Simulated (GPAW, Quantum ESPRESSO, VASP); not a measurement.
**Code comparison for Na (Im-3m, 1 atom in the cell)**

Self-consistent single point.

```xyz
1
Lattice="-2.1300 2.1300 2.1300 2.1300 -2.1300 2.1300 2.1300 2.1300 -2.1300" Properties=species:S:1:pos:R:3 pbc="T T T"
Na     0.0000     0.0000     0.0000
```

Shared settings, as Quantum ESPRESSO writes them: occupations = smearing; smearing = fermi-dirac; degauss = 0.0073499 Ry; K_POINTS = automatic 4 4 4 0 0 0. Potentials and cutoffs stand in the table.

```tsv
code	model	pressure (GPa)	cutoff
GPAW	PBE, GPAW PAW datasets PBE (gpaw-data 1.0.1)	-0.01	800 eV
VASP	PBE, VASP's PBE PAW potentials (set 64)	-0.08	300 eV
Quantum ESPRESSO	PBE, SSSP 1.1.2 efficiency (PBE) pseudopotentials	-0.01	40 Ry
```

The spread over the programs that give each value: pressure within 0.07 GPa.

The 4 4 4 mesh is too coarse for this metal's pressure, so the near-zero values in the table don't mean that the cell is at equilibrium. On the denser base mesh (9 9 9 0 0 0) the same programs gave: GPAW pressure -0.30 GPa; Quantum ESPRESSO pressure -0.31 GPa; VASP pressure -0.41 GPa.

VASP's run is marked for a possible Pulay error in its stress at this cutoff; no cutoff test was made.

The starting cell has typed, rounded lattice constants, without a prior relaxation at this level.

Left out of this page: unnamed code, ABINIT, Elk, FLEUR and SIESTA (not drawn, or without a comparable value); CP2K (on another mesh).
